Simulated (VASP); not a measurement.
# BaGaGeH (space group P3m1): computed properties

These are PBEsol GGA, VASP's PBE PAW potentials (set 64) (plane waves; VASP) values and carry that method's errors.

| Item | Value |
|---|---|
| space group | P3m1 (156) |
| cell | a = b = 4.3298 Å, c = 5.0475 Å, α = β = 90.00°, γ = 120.00° |
| volume per atom | 20.49 Å³/atom |
| smallest direct gap (over mesh and band path) | 0.37 eV |
| band gap (indirect, without spin-orbit coupling) | 0.23 eV |
| direct gap at A with spin-orbit coupling | 0.36 eV |
| density | 5.69 g/cm³ |

```xyz
4
Lattice="4.3298 0.0000 0.0000 -2.1649 3.7497 0.0000 0.0000 0.0000 5.0475" Properties=species:S:1:pos:R:3 pbc="T T T"
Ba     0.0000     2.4998     0.0040
Ga     0.0000     0.0000     2.7464
Ge     2.1649     1.2499     2.2662
H      0.0000     0.0000     4.4722
```

Unless said otherwise, spin-orbit coupling is left out, though it shifts the bands of the heavy elements here.

The structure comes from a computed database's BaGaGeH entry (P3m1); how it stands against other phases isn't given here. It was relaxed first, which changed the volume by -6 %. Symmetry was kept, so distortions that lower it aren't found.
